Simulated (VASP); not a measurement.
```
Te
1.0
    2.27460    -3.93972     0.00000
    2.27460     3.93972     0.00000
    0.00000     0.00000     6.04860
Te
3
Cartesian
  0.59822   1.03615   4.03240
  3.35276   0.00000   0.00000
  0.59822  -1.03615   2.01620
```

The base run (VASP): PBE GGA, plane waves, VASP's PBE PAW potentials (set 64). Settings: 400 eV cut-off, 5×5×4 Γ-centred mesh, Gaussian smearing of 0.050 eV, potentials Te.

One setting is varied; ΔE counts from the base run. The base run took about 9 core-seconds. Times come from single runs on busy shared machines, so they are rough: good to a factor of about 2.

```tsv
setting	cost over the base run	electronic steps	ΔE (meV/atom)
base run	reference	12	0.0
AMIX = 0.2, BMIX = 1.0, IMIX = 4	within a factor of 2	13	0.0
AMIX = 0.1, BMIX = 3.0, IMIX = 4	within a factor of 2	13	0.0
AMIX = 0.05, BMIX = 1.0, IMIX = 4	within a factor of 2	14	0.0
AMIX = 0.1, BMIX = 3.0, IMIX = 1	about 3 times	41	0.1
AMIX = 0.2, BMIX = 3.0, IMIX = 1	___	___	0.0
```

### Question
What belongs in the gaps?

### Answer

- AMIX = 0.2, BMIX = 3.0, IMIX = 1, cost over the base run: about 4 times
- AMIX = 0.2, BMIX = 3.0, IMIX = 1, electronic steps: 54

Mixing doesn't change the fully converged energy. The run with AMIX = 0.1, BMIX = 3.0 and IMIX = 1 met the stopping threshold while still 0.1 meV/atom too high, so its 41 steps don't show that it converges faster than the run with AMIX = 0.2.

Left out are runs that failed, have no time on record or changed the cell.

The compound is Te in the trig structure. The cell was not relaxed at this level.
